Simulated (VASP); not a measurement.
## Interstitial C in a supercell of Al

Wanted: what interstitial C costs in Al and how the lattice relaxes round it.

Method: PBEsol; plane waves and PAW (Al), in the first sound run; inputs show where later runs differ, in VASP 6.6.1.

### 1. The host crystal

It takes space group Fm-3m (No. 225, cubic). The conventional cell has a = 4.050 Å, b = 4.050 Å, c = 4.050 Å, α = 90.00°, β = 90.00°, γ = 90.00°. Nearest to Al lie 12 Al at 2.86 Å.

### 2. Relaxing the host crystal

Cell and atoms are relaxed first, so that later runs start from this functional's own cell.

The input, INCAR:

```
SYSTEM = Al
PREC = Accurate
ENCUT = 400
EDIFF = 1E-06
NELM = 120
ISMEAR = 1
SIGMA = 0.15
LREAL = .FALSE.
ALGO = Normal
GGA = PS
NBANDS = 7
LORBIT = 11
LWAVE = .FALSE.
LCHARG = .FALSE.
KPAR = 4
LASPH = .TRUE.
IBRION = 2
NSW = 40
ISIF = 3
EDIFFG = -0.02
POTIM = 0.4
```

The input, POSCAR:

```
Al
1.0
    0.0000000000      2.0250000000      2.0250000000
    2.0250000000      0.0000000000      2.0250000000
    2.0250000000      2.0250000000      0.0000000000
Al
1
Direct
    0.0000000000      0.0000000000      0.0000000000
```

The input, KPOINTS:

```
Automatic mesh
0
Gamma
14 14 14
0 0 0
```

Potentials, in the order of the species: Al (PBE family, release 64).

The run is started by

```sh
> mpirun -np 4 vasp_std
```

What it wrote:

```text
[banner, memory and clock lines left out]
running    4 mpi-ranks, on    1 nodes
 distrk:  each k-point on    1 cores,    4 groups
 distr:  one band on    1 cores,    1 groups

 POSCAR found type information on POSCAR Al
 POSCAR found :  1 types and       1 ions
|                                                                             |
|               ----> ADVICE to this user running VASP <----                  |
|                                                                             |
|     You enforced a specific xc type in the INCAR file but a different       |
|     [... a line on the potential file left out ...]
|     I HOPE YOU KNOW WHAT YOU ARE DOING!                                     |
|                                                                             |

 LDA part: xc-table for (Slater+PW92), standard interpolation
 POSCAR, INCAR and KPOINTS ok, starting setup
 FFT: planning ... GRIDC
 FFT: planning ... GRID_SOFT
 FFT: planning ... GRID
 WAVECAR not read
 entering main loop
       N       E                     dE             d eps       ncg     rms          rms(c)
DAV:   1    -0.290331621916E+01   -0.29033E+01   -0.74163E+02  1596   0.179E+02
DAV:   2    -0.410166002968E+01   -0.11983E+01   -0.11557E+01  1946   0.186E+01
DAV:   3    -0.410995312761E+01   -0.82931E-02   -0.82916E-02  2030   0.166E+00
DAV:   4    -0.410997060249E+01   -0.17475E-04   -0.17475E-04  2219   0.595E-02
DAV:   5    -0.410997061809E+01   -0.15608E-07   -0.15141E-07  1981   0.118E-03    0.139E+00
DAV:   6    -0.409276134785E+01    0.17209E-01   -0.23230E-03  1967   0.226E-01    0.789E-01
DAV:   7    -0.408115463670E+01    0.11607E-01   -0.63181E-03  1855   0.359E-01    0.166E-01
DAV:   8    -0.408113926951E+01    0.15367E-04   -0.22048E-05  2170   0.353E-02    0.804E-03
DAV:   9    -0.408113851406E+01    0.75546E-06   -0.39202E-07  1967   0.305E-03
   1 F= -.40811385E+01 E0= -.40810828E+01  d E =-.408114E+01
 curvature:   0.00 expect dE= 0.000E+00 dE for cont linesearch  0.000E+00
 trial: gam= 0.00000 g(F)=  0.129E-63 g(S)=  0.620E-02 ort = 0.000E+00 (trialstep = 0.100E+01)
 search vector abs. value=  0.620E-02
 bond charge predicted
       N       E                     dE             d eps       ncg     rms          rms(c)
DAV:   1    -0.408480878613E+01   -0.36695E-02   -0.35922E-02  1820   0.860E-01    0.154E-01
DAV:   2    -0.408462680280E+01    0.18198E-03   -0.19739E-04  1848   0.107E-01    0.597E-02
DAV:   3    -0.408450766073E+01    0.11914E-03   -0.45912E-05  1904   0.281E-02    0.186E-02
DAV:   4    -0.408450218258E+01    0.54781E-05   -0.32676E-06  2114   0.773E-03    0.125E-02
DAV:   5    -0.408450221320E+01   -0.30620E-07   -0.19952E-08   945   0.102E-03
   2 F= -.40845022E+01 E0= -.40844682E+01  d E =-.336370E-02
 trial-energy change:   -0.003364  1 .order   -0.003312   -0.006196   -0.000428
 step:   1.0702(harm=  1.0742)  dis= 0.00000  next Energy=    -4.084517 (dE=-0.338E-02)
 reached required accuracy - stopping structural energy minimisation
```

Elapsed: 4.8 s, on 4 MPI ranks of Intel Xeon Platinum 8488C (Sapphire Rapids), shared host; peak memory 0.49 GiB.

The logs omit lines about the potential files and the build; timing stands in the text.

OUTCAR, selected parts (step 2):

```text
ion  position               nearest neighbor table
   1  0.000  0.000  0.000-

  LATTYP: Found a face centered cubic cell.
 ALAT       =     4.0500000000

 Subroutine GETGRP returns: Found 48 space group operations
 (whereof 48 operations were pure point group operations)

The static configuration has the point symmetry O_h .

 Found    104 irreducible k-points:

   k-points           NKPTS =    104   k-points in BZ     NKDIM =    104   number of bands    NBANDS=      7

   dimension x,y,z NGX =    20 NGY =   20 NGZ =   20
   dimension x,y,z NGXF=    40 NGYF=   40 NGZF=   40

   ENCUT  =  400.0 eV  29.40 Ry    5.42 a.u.   4.67  4.67  4.67*2*pi/ulx,y,z

   NELECT =       3.0000    total number of electrons

 k-points in reciprocal lattice and weights: Automatic mesh
   0.00000000  0.00000000  0.00000000       0.000
   0.07142857  0.00000000  0.00000000       0.003
   0.14285714  0.00000000  0.00000000       0.003
   0.21428571  0.00000000  0.00000000       0.003
   0.28571429  0.00000000  0.00000000       0.003
   0.35714286  0.00000000  0.00000000       0.003
   0.42857143  0.00000000  0.00000000       0.003
   0.50000000  0.00000000  0.00000000       0.001
   0.07142857  0.07142857  0.00000000       0.002
[...]
-0.28571429  0.42857143  0.21428571       0.009
  -0.28571429  0.50000000  0.21428571       0.004

 average (electrostatic) potential at core
       1 -72.0835

 E-fermi :   8.1208

 k-point     1 :       0.0000    0.0000    0.0000
  band No.  band energies     occupation
      1      -3.1077      2.00000
      2      20.8736      0.00000
      3      20.8736      0.00000
      4      20.8736      0.00000
      5      22.5181      0.00000
      6      22.5181      0.00000
    ...

 k-point     2 :       0.0714    0.0000    0.0000
  band No.  band energies     occupation
      1      -2.9671      2.00000
      2      18.7475      0.00000
      3      20.4404      0.00000
      4      20.4404      0.00000
      5      23.1287      0.00000
      6      23.1704      0.00000
    ...

 k-point     3 :       0.1429    0.0000    0.0000
  band No.  band energies     occupation
      1      -2.5464      2.00000
      2      15.8363      0.00000
      3      19.8172      0.00000
      4      19.8172      0.00000
      5      23.0258      0.00000
      6      24.3035      0.00000
    ...

  Total       -0.0159871     -0.0159871     -0.0159871     -0.0000000      0.0000000      0.0000000
  in kB       -1.5843773     -1.5843773     -1.5843773     -0.0000000      0.0000000      0.0000000
  external PRESSURE =      -1.5843773 kB  Pullay stress =       0.0000000 kB

  energy-cutoff  :      400.00
  volume of cell :       16.17
      direct lattice vectors                 reciprocal lattice vectors
     0.000000000  2.006921307  2.006921307    -0.249137820  0.249137820  0.249137820
     2.006921307  0.000000000  2.006921307     0.249137820 -0.249137820  0.249137820
     2.006921307  2.006921307 -0.000000000     0.249137820  0.249137820 -0.249137820

 POSITION                                       TOTAL-FORCE (eV/Angst)
 -----------------------------------------------------------------------------------
      2.00692      2.00692      4.01384         0.000000      0.000000     -0.000000
 -----------------------------------------------------------------------------------
    total drift:                               -0.000000      0.000000     -0.000000

  FREE ENERGIE OF THE ION-ELECTRON SYSTEM (eV)
  ---------------------------------------------------
  free  energy   TOTEN  =        -4.0845022132 eV

  energy  without entropy=       -4.0844002308  energy(sigma->0) =       -4.08446822

 reached required accuracy - stopping structural energy minimisation

 total charge
# of ion       s       p       d       tot
------------------------------------------
    1        0.426   0.349   0.000   0.774

[... 3 further parts left out ...]
```

CONTCAR:

```
Al
   1.00000000000000
     0.0000000000000000    2.0069213071285712    2.0069213071285712
     2.0069213071285712    0.0000000000000000    2.0069213071285712
     2.0069213071285712    2.0069213071285712   -0.0000000000000000
  Al
     1
Direct
     1.0000000000000000    1.0000000000000000    0.0000000000000000
```

This run has no spin polarisation. Its electron count is odd, so without a moment it is a metal by construction. The PAW data sets were made with PBE, which is usual practice but a small mismatch for other functionals. The run keeps the 48 symmetry operations of its start, so it cannot find a distortion of lower symmetry.

The steps of the relaxation:

```csv
step,energy less that of the first step (eV),largest force (eV/Å),pressure (GPa),volume (Å³)
1,0.0000,0.0000,-2.23,16.61
2,-0.0034,0.0000,-0.16,16.17
```

```csv
"conventional cell, symmetrised",before,after,change
a (Å),4.050,4.014,-0.9 %
b (Å),4.050,4.014,-0.9 %
c (Å),4.050,4.014,-0.9 %
volume (Å³/atom),16.61,16.17,-2.7 %
```

Final coordinates:

```xyz
1
Lattice="0.0000 2.0069 2.0069 2.0069 0.0000 2.0069 2.0069 2.0069 0.0000" Properties=species:S:1:pos:R:3 pbc="T T T"
Al    0.0000    0.0000    0.0000
```

This step gave:

| Item | Value |
| --- | --- |
| electronic cycles | 14 |
| electrons | 3 |
| free energy (TOTEN) | -4.085 eV |
| Fermi energy | 8.121 eV |
| metallic | yes |

The run ended after 2 ionic steps, 0.003 eV below its first step, once forces and stress met EDIFFG = -0.02.

### 3. The perfect supercell

System of this step: Al. Symmetry: Fm-3m, No. 225, cubic system. The conventional cell has a = 4.014 Å, b = 4.014 Å, c = 4.014 Å, α = 90.00°, β = 90.00°, γ = 90.00°. Nearest to Al lie 12 Al at 2.84 Å.

The same cell, mesh and cutoff without the defect give the energy to subtract and, in a gapped host, the band edges to count from, so that most errors cancel.

The input, INCAR:

```
SYSTEM = Al
PREC = Normal
ENCUT = 400
EDIFF = 1E-05
NELM = 120
ISMEAR = 1
SIGMA = 0.2
LREAL = Auto
ALGO = Fast
GGA = PS
NBANDS = 72
LORBIT = 11
LWAVE = .FALSE.
LCHARG = .FALSE.
KPAR = 4
LASPH = .TRUE.
```

The input, POSCAR:

```
Al
1.0
    8.0276852284      0.0000000000      0.0000000000
    0.0000000000      8.0276852284      0.0000000000
    0.0000000000      0.0000000000      8.0276852284
Al
32
Direct
    0.5000000000      0.0000000000      0.0000000000
    0.7500000000      0.2500000000      0.0000000000
    0.7500000000      0.0000000000      0.2500000000
    0.0000000000      0.0000000000      0.0000000000
    0.2500000000      0.2500000000      0.0000000000
    0.5000000000      0.5000000000      0.0000000000
    0.7500000000      0.7500000000      0.0000000000
    0.2500000000      0.0000000000      0.2500000000
    0.5000000000      0.2500000000      0.2500000000
    0.7500000000      0.5000000000      0.2500000000
    0.5000000000      0.0000000000      0.5000000000
    0.7500000000      0.2500000000      0.5000000000
    0.7500000000      0.0000000000      0.7500000000
    0.0000000000      0.5000000000      0.0000000000
    0.2500000000      0.7500000000      0.0000000000
    0.0000000000      0.2500000000      0.2500000000
    0.2500000000      0.5000000000      0.2500000000
    0.5000000000      0.7500000000      0.2500000000
    0.0000000000      0.0000000000      0.5000000000
    0.2500000000      0.2500000000      0.5000000000
    0.5000000000      0.5000000000      0.5000000000
    0.7500000000      0.7500000000      0.5000000000
    0.2500000000      0.0000000000      0.7500000000
    0.5000000000      0.2500000000      0.7500000000
    0.7500000000      0.5000000000      0.7500000000
    0.0000000000      0.7500000000      0.2500000000
    0.0000000000      0.5000000000      0.5000000000
    0.2500000000      0.7500000000      0.5000000000
    0.0000000000      0.2500000000      0.7500000000
    0.2500000000      0.5000000000      0.7500000000
    0.5000000000      0.7500000000      0.7500000000
    0.0000000000      0.7500000000      0.7500000000
```

The input, KPOINTS:

```
Automatic mesh
0
Monkhorst-Pack
4 4 4
0 0 0
```

The run is started by

```sh
> mpirun -np 4 vasp_std
```

What it wrote:

```text
[banner, memory and clock lines left out]
running    4 mpi-ranks, on    1 nodes
 distrk:  each k-point on    1 cores,    4 groups
 distr:  one band on    1 cores,    1 groups

 POSCAR found type information on POSCAR Al
 POSCAR found :  1 types and      32 ions
 [... a notice as in an earlier step ...]

 LDA part: xc-table for (Slater+PW92), standard interpolation
 POSCAR, INCAR and KPOINTS ok, starting setup
 FFT: planning ... GRIDC
 FFT: planning ... GRID_SOFT
 FFT: planning ... GRID
 WAVECAR not read
 entering main loop
       N       E                     dE             d eps       ncg     rms          rms(c)
DAV:   1     0.818542927376E+02    0.81854E+02   -0.28315E+04   576   0.867E+02
DAV:   2    -0.120595471525E+03   -0.20245E+03   -0.18735E+03   680   0.126E+02
DAV:   3    -0.131863506202E+03   -0.11268E+02   -0.10779E+02   712   0.243E+01
DAV:   4    -0.132043563868E+03   -0.18006E+00   -0.17918E+00   688   0.330E+00
DAV:   5    -0.132045656554E+03   -0.20927E-02   -0.20922E-02   656   0.409E-01    0.810E+00
RMM:   6    -0.131485891283E+03    0.55977E+00   -0.63714E-02   580   0.685E-01    0.467E+00
RMM:   7    -0.131110959771E+03    0.37493E+00   -0.15824E-01   609   0.105E+00    0.606E-01
RMM:   8    -0.131107868536E+03    0.30912E-02   -0.91299E-03   614   0.296E-01    0.792E-02
RMM:   9    -0.131108003728E+03   -0.13519E-03   -0.14875E-03   652   0.145E-01    0.115E-01
RMM:  10    -0.131108033701E+03   -0.29973E-04   -0.19577E-04   655   0.429E-02    0.398E-01
RMM:  11    -0.131107992643E+03    0.41058E-04   -0.38611E-05   520   0.194E-02    0.160E-01
RMM:  12    -0.131107983333E+03    0.93099E-05   -0.95513E-06   359   0.122E-02
   1 F= -.13110798E+03 E0= -.13110313E+03  d E =-.145709E-01
```

Wall time 22 s (4 MPI ranks); peak memory 1.1 GiB; 83 s of CPU time.

OUTCAR, selected parts (step 3):

```text
  LATTYP: Found a simple cubic cell.
 ALAT       =     8.0276852284

The static configuration has the point symmetry O_h .

 Found      4 irreducible k-points:

   k-points           NKPTS =      4   k-points in BZ     NKDIM =      4   number of bands    NBANDS=     72

   dimension x,y,z NGX =    40 NGY =   40 NGZ =   40
   dimension x,y,z NGXF=    80 NGYF=   80 NGZF=   80

   ENCUT  =  400.0 eV  29.40 Ry    5.42 a.u.  13.09 13.09 13.09*2*pi/ulx,y,z

   NELECT =      96.0000    total number of electrons

 E-fermi :   8.1241

 k-point     1 :       0.1250    0.1250    0.1250
  band No.  band energies     occupation
    ...
     44       7.3453      2.00000
     45       7.3453      2.00000
     46       7.8950      2.06877
     47       7.8950      2.06877
     48       7.8950      2.06877
     49       8.8214     -0.00001
     50       8.8214     -0.00001
     51       8.8214     -0.00001
     52       8.8214     -0.00001
     53       8.8214     -0.00001
    ...

 k-point     2 :       0.3750    0.1250    0.1250
  band No.  band energies     occupation
    ...
     47       7.6251      2.00237
     48       8.0053      1.83442
     49       8.0053      1.83442
     50       8.1586      0.71285
     51       8.1586      0.71285
     52       8.3006     -0.01655
     53       8.7567     -0.00007
     54       8.7567     -0.00007
     55       9.1913     -0.00000
     56       9.1913     -0.00000
    ...

  Total       -0.6663775     -0.6663775     -0.6663775      0.0000000      0.0000000     -0.0000000
  in kB       -2.0637634     -2.0637634     -2.0637634      0.0000000      0.0000000     -0.0000000
  external PRESSURE =      -2.0637634 kB  Pullay stress =       0.0000000 kB

  energy-cutoff  :      400.00
  volume of cell :      517.33
      direct lattice vectors                 reciprocal lattice vectors
     8.027685228  0.000000000  0.000000000     0.124568910  0.000000000  0.000000000
     0.000000000  8.027685228  0.000000000     0.000000000  0.124568910  0.000000000
     0.000000000  0.000000000  8.027685228     0.000000000  0.000000000  0.124568910

 POSITION                                       TOTAL-FORCE (eV/Angst)
 -----------------------------------------------------------------------------------
      4.01384      0.00000      0.00000        -0.000000      0.000000      0.000000
      6.02076      2.00692      0.00000         0.000000     -0.000000     -0.000000
      6.02076      0.00000      2.00692         0.000000      0.000000      0.000000
      0.00000      0.00000      0.00000         0.000000     -0.000000     -0.000000
      2.00692      2.00692      0.00000        -0.000000     -0.000000     -0.000000
      4.01384      4.01384      0.00000         0.000000     -0.000000      0.000000
      6.02076      6.02076      0.00000         0.000000      0.000000     -0.000000
      2.00692      0.00000      2.00692         0.000000     -0.000000     -0.000000
      4.01384      2.00692      2.00692        -0.000000      0.000000     -0.000000
      6.02076      4.01384      2.00692        -0.000000     -0.000000     -0.000000
      4.01384      0.00000      4.01384         0.000000      0.000000     -0.000000
      6.02076      2.00692      4.01384        -0.000000     -0.000000     -0.000000
      6.02076      0.00000      6.02076        -0.000000     -0.000000     -0.000000
      0.00000      4.01384      0.00000         0.000000      0.000000     -0.000000
      2.00692      6.02076      0.00000        -0.000000      0.000000      0.000000
      0.00000      2.00692      2.00692         0.000000      0.000000      0.000000
      2.00692      4.01384      2.00692         0.000000      0.000000      0.000000
      4.01384      6.02076      2.00692        -0.000000      0.000000      0.000000
      0.00000      0.00000      4.01384        -0.000000      0.000000      0.000000
      2.00692      2.00692      4.01384        -0.000000     -0.000000      0.000000
      4.01384      4.01384      4.01384        -0.000000      0.000000     -0.000000
      6.02076      6.02076      4.01384         0.000000     -0.000000      0.000000
      2.00692      0.00000      6.02076        -0.000000      0.000000      0.000000
      4.01384      2.00692      6.02076         0.000000      0.000000     -0.000000
      6.02076      4.01384      6.02076         0.000000     -0.000000      0.000000
      0.00000      6.02076      2.00692         0.000000      0.000000      0.000000
      0.00000      4.01384      4.01384        -0.000000     -0.000000      0.000000
      2.00692      6.02076      4.01384         0.000000      0.000000     -0.000000
      0.00000      2.00692      6.02076         0.000000     -0.000000      0.000000
      2.00692      4.01384      6.02076        -0.000000      0.000000      0.000000
      4.01384      6.02076      6.02076         0.000000      0.000000      0.000000
      0.00000      6.02076      6.02076        -0.000000      0.000000     -0.000000
 -----------------------------------------------------------------------------------
    total drift:                                0.000000     -0.000000      0.000000

  FREE ENERGIE OF THE ION-ELECTRON SYSTEM (eV)
  ---------------------------------------------------
  free  energy   TOTEN  =      -131.1079833332 eV

  energy  without entropy=     -131.0934124462  energy(sigma->0) =     -131.10312637

 total charge
# of ion       s       p       d       tot
------------------------------------------
    1        0.427   0.348   0.000   0.775
    2        0.427   0.348   0.000   0.775
    3        0.427   0.348   0.000   0.775
    4        0.427   0.348   0.000   0.775
    5        0.427   0.348   0.000   0.775
    6        0.427   0.348   0.000   0.775
    7        0.427   0.348   0.000   0.775
    8        0.427   0.348   0.000   0.775
    9        0.427   0.348   0.000   0.775
   10        0.427   0.348   0.000   0.775
   11        0.427   0.348   0.000   0.775
   12        0.427   0.348   0.000   0.775
   13        0.427   0.348   0.000   0.775
   14        0.427   0.348   0.000   0.775
   15        0.427   0.348   0.000   0.775
   16        0.427   0.348   0.000   0.775
   17        0.427   0.348   0.000   0.775
   18        0.427   0.348   0.000   0.775
   19        0.427   0.348   0.000   0.775
   20        0.427   0.348   0.000   0.775
   21        0.427   0.348   0.000   0.775
   22        0.427   0.348   0.000   0.775
   23        0.427   0.348   0.000   0.775
   24        0.427   0.348   0.000   0.775
   25        0.427   0.348   0.000   0.775
   26        0.427   0.348   0.000   0.775
   27        0.427   0.348   0.000   0.775
   28        0.427   0.348   0.000   0.775
   29        0.427   0.348   0.000   0.775
   30        0.427   0.348   0.000   0.775
   31        0.427   0.348   0.000   0.775
   32        0.427   0.348   0.000   0.775
--------------------------------------------------
tot         13.658  11.133   0.000  24.791

[... 1 part as in an earlier step ...]

[... 5 further parts left out ...]
```

This step gave:

```yaml
electronic_cycles: 12
electrons: 96
free_energy_toten: -131.1080 eV
energy_at_zero_smearing: -131.1031 eV
fermi_energy: 8.124 eV
```

The host is treated as a metal, as its relaxation found a gap under 0.3 eV or none, and only the neutral defect is run.

(Continued in part 2 of 3.)

[Lines on the potential files, build, host, timing and source positions are cut from VASP's logs without a mark.]

[Logs are printed without paths, hosts, clocks, repeated set-up lines and the standing remarks that a program may print on its own settings, such as how far it seeks lower states.]

[Hosts, paths, dates, database ids (printed as entryN), source tags and the programs' standing remarks are cut or masked in the printed files.]

[Runs that stopped without an error message from VASP are left out.]

[In band tables of VASP the shares of atoms and orbitals are scaled to a sum of 1 inside the atoms' spheres.]
